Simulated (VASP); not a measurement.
# EuN (Fm-3m) in VASP: single point with LDA+U

Aim: the single point of EuN with LDA+U.

Program: VASP 6.6.1. These are calculated values, not measurements. Logs are shortened: lines on timing, memory, paths and dates and some standing lists are left out, and cuts for length are marked.

### 1 The structure

It takes space group Fm-3m (No. 225, cubic). The conventional cell has a = 5.014 Å, b = 5.014 Å, c = 5.014 Å, α = 90.00°, β = 90.00°, γ = 90.00°. Around Eu (site symmetry m-3m) lie 6 N at 2.51 Å. N (site symmetry m-3m) is surrounded by 6 Eu at 2.51 Å.

The cell comes from a database or a generator and needn't be the stable form of this composition.

### 2 Single point, LDA+U, collinear spin, typed start

INCAR reads:

```
SYSTEM = EuN
PREC = Accurate ; ENCUT = 520
EDIFF = 1E-6 ; ISMEAR = 0
SIGMA = 0.05 ; LREAL = .FALSE.
LASPH = .TRUE. ; NELM = 150
ALGO = Normal ; ISIF = 2
LWAVE = .FALSE. ; LCHARG = .FALSE.
ISPIN = 2 ; MAGMOM = 6 0
LORBIT = 11 ; LMAXMIX = 6
LDAU = .TRUE. ; LDAUTYPE = 1
LDAUL = 3 -1 ; LDAUU = 8 0
LDAUJ = 0.7 0 ; LDAUPRINT = 1
GGA = CA ; NBANDS = 22
```

KPOINTS reads:

```
Automatic mesh
0
G
  7 7 7
  0 0 0
```

POSCAR reads:

```
EuN
1.0
    0.0000000000      2.5069990500      2.5069990500
    2.5069990500      0.0000000000      2.5069990500
    2.5069990500      2.5069990500      0.0000000000
Eu N
1 1
Direct
    0.5000000000      0.5000000000      0.5000000000
    0.0000000000      0.0000000000      0.0000000000
```

Potentials or basis: VASP PAW PBE potentials, release 64 (Eu, N).

Launch:

```console
> cat potpaw_PBE.64/Eu/POTCAR potpaw_PBE.64/N/POTCAR > POTCAR
> mpirun -np 1 vasp_std > vasp.out
```

OUTCAR:

```text
SYSTEM = EuN
   PREC = Accurate
   ENCUT = 520
   EDIFF = 1E-6
   ISMEAR = 0
   LREAL = .FALSE.
   LASPH = .TRUE.
   NELM = 150
   ISIF = 2
   ISPIN = 2
   LORBIT = 11
   GGA = CA

 ion  position               nearest neighbor table
   1  0.500  0.500  0.500-   2 2.51   2 2.51   2 2.51   2 2.51   2 2.51   2 2.51
   2  0.000  0.000  0.000-   1 2.51   1 2.51   1 2.51   1 2.51   1 2.51   1 2.51

  LATTYP: Found a face centered cubic cell.
 ALAT       =     5.0139981000

  Lattice vectors:

 A1 = (   0.0000000000,   2.5069990500,   2.5069990500)
 A2 = (   2.5069990500,   0.0000000000,   2.5069990500)
 A3 = (   2.5069990500,   2.5069990500,   0.0000000000)

Analysis of symmetry for initial positions (statically):
=====================================================================
 Subroutine PRICEL returns:
 Original cell was already a primitive cell.

 Routine SETGRP: Setting up the symmetry group for a
 face centered cubic supercell.

 Subroutine GETGRP returns: Found 48 space group operations
 (whereof 48 operations were pure point group operations)
 out of a pool of 48 trial point group operations.

The static configuration has the point symmetry O_h .

Analysis of symmetry for dynamics (positions and initial velocities):
=====================================================================
 Subroutine PRICEL returns:
 Original cell was already a primitive cell.

 Routine SETGRP: Setting up the symmetry group for a
 face centered cubic supercell.

 Subroutine GETGRP returns: Found 48 space group operations
 (whereof 48 operations were pure point group operations)
 out of a pool of 48 trial point group operations.

The dynamic configuration has the point symmetry O_h .

Analysis of structural, dynamic, and magnetic symmetry:
=====================================================================
 Subroutine PRICEL returns:
 Original cell was already a primitive cell.

 Routine SETGRP: Setting up the symmetry group for a
[... 179 lines left out ...]
  o =  0.9730  v = -0.0011 -0.0000  0.0014 -0.0000 -0.7831 -0.1370 -0.6066  0.0000  0.0000  0.0000  0.0000  0.0000  0.0000  0.0000      0.0000  0.0000  0.0000  0.0000  0.0000  0.0000  0.0000  0.0000  0.0000  0.0000  0.0000  0.0000  0.0000  0.0000
  o =  0.9730  v =  0.6124 -0.0000 -0.7906  0.0000 -0.0017  0.0027 -0.0013  0.0000  0.0000  0.0000  0.0000  0.0000  0.0000  0.0000      0.0000  0.0000  0.0000  0.0000  0.0000  0.0000  0.0000  0.0000  0.0000  0.0000  0.0000  0.0000  0.0000  0.0000
  o =  0.9730  v =  0.0018 -0.0000 -0.0023  0.0000  0.1083 -0.9906  0.0839  0.0000  0.0000  0.0000  0.0000  0.0000  0.0000  0.0000      0.0000  0.0000  0.0000  0.0000  0.0000  0.0000  0.0000  0.0000  0.0000  0.0000  0.0000  0.0000  0.0000  0.0000
  o =  0.9752  v = -0.0000 -1.0000  0.0000 -0.0000  0.0000  0.0000 -0.0000  0.0000  0.0000  0.0000  0.0000  0.0000  0.0000  0.0000      0.0000  0.0000  0.0000  0.0000  0.0000  0.0000  0.0000  0.0000  0.0000  0.0000  0.0000  0.0000  0.0000  0.0000

 number of electron      22.0000002 magnetization       6.0501126

 Free energy of the ion-electron system (eV)
  ---------------------------------------------------
  ext. energy  EPLUGINS =         0.00000000
  ---------------------------------------------------
  free energy    TOTEN  =       -20.78593256 eV

  energy without entropy =      -20.78230872  energy(sigma->0) =      -20.78412064

 E-fermi :   2.6165     XC(G=0): -11.8022

 val. band max:        2.6164301436   @ k =   0.0000   0.0000   0.0000
 cond. band min:       2.6250528359   @ k =   0.4286   0.4286   0.0000
 fundamental gap:      0.0086226923
 Fermi energy:         2.6165264156

 spin component 1

 k-point     1 :       0.0000    0.0000    0.0000
  band No.  band energies     occupation
      1     -36.1231      1.00000
      2     -14.5484      1.00000
      3     -14.5484      1.00000
      4     -14.5484      1.00000
      5      -9.1414      1.00000
      6       1.1411      1.00000
[... 489 lines left out ...]
     21      15.3479      0.00000
     22      16.9687      0.00000
 Fermi energy:         2.6165264156

 spin component 2

 k-point     1 :       0.0000    0.0000    0.0000
  band No.  band energies     occupation
      1     -33.4916      1.00000
      2     -12.5392      1.00000
      3     -12.5392      1.00000
      4     -12.5392      1.00000
      5      -9.6459      1.00000
      6       2.6164      0.50109
[... 489 lines left out ...]
     21      16.1230      0.00000
     22      18.1993      0.00000

------------------------ aborting loop because EDIFF is reached ----------------------------------------

  FORCE on cell =-STRESS in cart. coord.  units (eV):
  Direction    XX          YY          ZZ          XY          YZ          ZX
  --------------------------------------------------------------------------------------
  -------------------------------------------------------------------------------------
  Total        0.3385802      0.3385802      0.3385802      0.0000000     -0.0000000      0.0000000
  in kB       17.2139167     17.2139167     17.2139167      0.0000000     -0.0000000      0.0000000
  external PRESSURE =      17.2139167 kB  Pullay stress =       0.0000000 kB

 VOLUME and BASIS-vectors are now :
 -----------------------------------------------------------------------------
  energy-cutoff  :      520.00
  volume of cell :       31.51
      direct lattice vectors                 reciprocal lattice vectors
     0.000000000  2.506999050  2.506999050    -0.199441639  0.199441639  0.199441639
     2.506999050  0.000000000  2.506999050     0.199441639 -0.199441639  0.199441639
     2.506999050  2.506999050  0.000000000     0.199441639  0.199441639 -0.199441639

 POSITION                                       TOTAL-FORCE (eV/Angst)
 -----------------------------------------------------------------------------------
      2.50700      2.50700      2.50700        -0.000000      0.000000     -0.000000
      0.00000      0.00000      0.00000         0.000000     -0.000000      0.000000
 -----------------------------------------------------------------------------------
    total drift:                                0.000000      0.000000      0.000000

  FREE ENERGIE OF THE ION-ELECTRON SYSTEM (eV)
  ---------------------------------------------------
  free  energy   TOTEN  =       -20.7859325566 eV

  energy  without entropy=      -20.7823087220  energy(sigma->0) =      -20.78412064

 total charge

# of ion       s       p       d       f       tot
--------------------------------------------------
    1        2.046   5.745   0.493   6.529  14.813
    2        1.253   2.330   0.000   0.000   3.584
--------------------------------------------------
tot          3.300   8.075   0.493   6.529  18.397

 magnetization (x)

# of ion       s       p       d       f       tot
--------------------------------------------------
    1       -0.007  -0.100   0.045   6.471   6.409
    2       -0.019  -0.396   0.000   0.000  -0.415
--------------------------------------------------
tot         -0.026  -0.496   0.045   6.471   5.994
```

stdout:

```text
POSCAR found type information on POSCAR EuN
 POSCAR found :  2 types and       2 ions
 scaLAPACK will be used
 -----------------------------------------------------------------------------
|                                                                             |
|                                                                             |
|     You enforced a specific xc type in the INCAR file but a different       |
|     I HOPE YOU KNOW WHAT YOU ARE DOING!                                     |
|                                                                             |
 -----------------------------------------------------------------------------

 LDA part: xc-table for (Slater(with rela. corr.)+CA(PZ))
 , standard interpolation
 POSCAR, INCAR and KPOINTS ok, starting setup
 FFT: planning ... GRIDC
 FFT: planning ... GRID_SOFT
 FFT: planning ... GRID
 WAVECAR not read
 entering main loop
```

It took 39 s on 1 thread of Intel Xeon 6975P-C (Granite Rapids), shared host; peak memory 0.18 GiB.

Results:

```
Free energy                                           : -20.7859 eV
Pressure                                              : 1.7 GPa
Band gap on the k mesh                                : none (metal or under the smearing width)
Net moment                                            : 6.05 μB per cell
Site moments                                          : Eu +6.41; N -0.41 μB
Valence electrons inside the program's atomic spheres : Eu 14.81; N 3.58
```

Levels at points of the mesh, in eV from the Fermi level:
Spin up:
```
           k point  band 11  band 12  band 13  band 14  band 15  band 16
(0.00, 0.00, 0.00)    -1.28    -1.28     1.61     1.61     1.61     3.97
```
Spin down:
| k point | band 5 | band 6 | band 7 | band 8 | band 9 | band 10 | band 11 | band 12 |
| --- | --- | --- | --- | --- | --- | --- | --- | --- |
| (0.00, 0.00, 0.00) | -12.26 | 0.00 | 0.00 | 0.00 | 4.64 | 4.64 | 4.64 | 4.74 |

Eigenvalues of the final occupation matrices:
```
    site  spin  trace                         eigenvalues
site 1 f     1   6.51  0.87 0.87 0.87 0.97 0.97 0.97 0.98
site 1 f     2   0.03  0.00 0.00 0.00 0.00 0.01 0.01 0.01
```

Caveat: the PAW data sets were made with another functional, which shifts forces and pressure a little; spin-orbit coupling is left out, which moves the levels of the heavy elements; a cell with one magnetic atom can't hold antiferromagnetic order, which such compounds often take. The state reached can hang on the start; a lower one may exist.
